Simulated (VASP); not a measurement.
All values below come from PBE GGA, VASP's PBE PAW potentials (set 64) (plane waves; VASP).

VASP input:

File KPOINTS:
```
Automatic mesh
0
Gamma
16 16 16
0 0 0
```

### POSCAR
```
Ni
1
    0.0000000000     1.7375750000     1.7375750000
    1.7375750000     0.0000000000     1.7375750000
    1.7375750000     1.7375750000     0.0000000000
Ni
1
Direct
  0.0000000000   0.0000000000   0.0000000000
```

### INCAR
```
ALGO=Normal
EDIFF=1E-6
EDIFFG=-0.01
ENCUT=400
GGA=PE
IBRION=2
ISIF=3
ISMEAR=1
ISPIN=2
LASPH=.TRUE.
LCHARG=.FALSE.
LMAXMIX=4
LORBIT=10
LREAL=.FALSE.
LWAVE=.FALSE.
NELM=100
NSW=60
PREC=Accurate
SIGMA=0.1
SYSTEM=Ni
```

POTCAR, in this order: Ni (PBE.64 set). Program: vasp_std. The INCAR's line for the spin-polarised start is left out here.

The resulting files:

**OSZICAR**
```
       N       E                     dE             d eps       ncg     rms          rms(c)
DAV:   1     0.181835074423E+02    0.18184E+02   -0.41701E+03  5492   0.119E+03
DAV:   2    -0.617345312620E+01   -0.24357E+02   -0.23336E+02  5290   0.149E+02
DAV:   3    -0.648212866268E+01   -0.30868E+00   -0.30820E+00  6130   0.218E+01
DAV:   4    -0.648490764168E+01   -0.27790E-02   -0.27787E-02  5748   0.182E+00
DAV:   5    -0.648498078080E+01   -0.73139E-04   -0.73138E-04  6131   0.256E-01    0.102E+01
DAV:   6    -0.577404304695E+01    0.71094E+00   -0.15895E+01  5480   0.656E+01    0.571E+00
DAV:   7    -0.548242439782E+01    0.29162E+00   -0.25142E+00  5508   0.245E+01    0.203E+00
DAV:   8    -0.546577826669E+01    0.16646E-01   -0.19224E-02  7472   0.161E+00    0.967E-01
DAV:   9    -0.546348965499E+01    0.22886E-02   -0.15519E-03  7570   0.388E-01    0.251E-01
DAV:  10    -0.546297265030E+01    0.51700E-03   -0.59194E-04  7240   0.214E-01    0.299E-02
DAV:  11    -0.546297402839E+01   -0.13781E-05   -0.18374E-05  6613   0.465E-02    0.299E-02
DAV:  12    -0.546297442433E+01   -0.39594E-06   -0.75987E-07  2950   0.122E-02
   1 F= -.54629744E+01 E0= -.54630622E+01  d E =-.546297E+01  mag=     0.5884
       N       E                     dE             d eps       ncg     rms          rms(c)
DAV:   1    -0.625368960909E+01   -0.79072E+00   -0.12795E+01  5414   0.628E+01    0.759E+00
DAV:   2    -0.575513046298E+01    0.49856E+00   -0.12961E+01  5464   0.506E+01    0.425E+00
DAV:   3    -0.547973165016E+01    0.27540E+00   -0.21180E+00  5396   0.234E+01    0.136E+00
DAV:   4    -0.546548975120E+01    0.14242E-01   -0.11081E-02  6117   0.956E-01    0.659E-01
DAV:   5    -0.546289851491E+01    0.25912E-02   -0.66946E-03  6780   0.655E-01    0.166E-01
DAV:   6    -0.546289324370E+01    0.52712E-05   -0.10710E-04  6543   0.121E-01    0.849E-02
DAV:   7    -0.546291897732E+01   -0.25734E-04   -0.25261E-05  6611   0.572E-02    0.348E-02
DAV:   8    -0.546291912386E+01   -0.14654E-06   -0.78021E-06  4120   0.364E-02
   2 F= -.54629191E+01 E0= -.54631133E+01  d E =0.553005E-04  mag=     0.5996
       N       E                     dE             d eps       ncg     rms          rms(c)
DAV:   1    -0.566944734796E+01   -0.20653E+00   -0.31818E+00  5430   0.297E+01    0.379E+00
DAV:   2    -0.553827395877E+01    0.13117E+00   -0.31194E+00  5436   0.274E+01    0.213E+00
DAV:   3    -0.547445928106E+01    0.63815E-01   -0.50025E-01  5399   0.111E+01    0.582E-01
DAV:   4    -0.547080565147E+01    0.36536E-02   -0.25758E-03  6037   0.429E-01    0.334E-01
DAV:   5    -0.547010447527E+01    0.70118E-03   -0.10287E-03  7076   0.248E-01    0.798E-02
DAV:   6    -0.547012618297E+01   -0.21708E-04   -0.91432E-05  6680   0.847E-02    0.368E-02
DAV:   7    -0.547012275184E+01    0.34311E-05   -0.32215E-06  3726   0.265E-02    0.139E-02
DAV:   8    -0.547012073533E+01    0.20165E-05   -0.16914E-06  2647   0.161E-02    0.320E-03
DAV:   9    -0.547012070148E+01    0.33847E-07   -0.71015E-08  2625   0.316E-03
   3 F= -.54701207E+01 E0= -.54702746E+01  d E =-.714628E-02  mag=     0.5936
```

### OUTCAR
```
------------------------ aborting loop because EDIFF is reached ----------------------------------------
  FORCE on cell =-STRESS in cart. coord.  units (eV):
  Direction    XX          YY          ZZ          XY          YZ          ZX
  --------------------------------------------------------------------------------------
  Total       -0.0021546     -0.0021546     -0.0021546      0.0000000      0.0000000      0.0000000
  in kB       -0.3185952     -0.3185952     -0.3185952      0.0000000      0.0000000      0.0000000
  external PRESSURE =      -0.3185952 kB  Pullay stress =       0.0000000 kB
  volume of cell :       10.83
      direct lattice vectors                 reciprocal lattice vectors
     0.000000000  1.756302704  1.756302704    -0.284688966  0.284688966  0.284688966
     1.756302704 -0.000000000  1.756302704     0.284688966 -0.284688966  0.284688966
     1.756302704  1.756302704  0.000000000     0.284688966  0.284688966 -0.284688966
 POSITION                                       TOTAL-FORCE (eV/Angst)
 -----------------------------------------------------------------------------------
      0.00000      0.00000      0.00000         0.000000      0.000000     -0.000000
 -----------------------------------------------------------------------------------
    total drift:                                0.000000      0.000000      0.000000
  FREE ENERGIE OF THE ION-ELECTRON SYSTEM (eV)
  ---------------------------------------------------
  free  energy   TOTEN  =        -5.4701207015 eV

  energy  without entropy=       -5.4705824087  energy(sigma->0) =       -5.47027460

 total charge

# of ion       s       p       d       tot
------------------------------------------
    1        0.499   0.501   8.314   9.314

 magnetization (x)

# of ion       s       p       d       tot
------------------------------------------
    1       -0.007  -0.025   0.637   0.605

 reached required accuracy - stopping structural energy minimisation
```
(Selected blocks of OUTCAR.)

**CONTCAR**
```
Ni
   1.00000000000000
     0.0000000000000000    1.7563027038457031    1.7563027038457031
     1.7563027038457031   -0.0000000000000000    1.7563027038457031
     1.7563027038457031    1.7563027038457031    0.0000000000000000
  Ni
     1
Direct
     0.0000000000000000    0.0000000000000000    0.0000000000000000
```

Energy and stress use the plane-wave basis of the starting cell. The run has a spin-polarised start.

The structure comes from a computed database's Ni entry (Fm-3m); how it stands against other phases isn't given here. This run relaxes it. Symmetry was kept, so distortions that lower it aren't found.
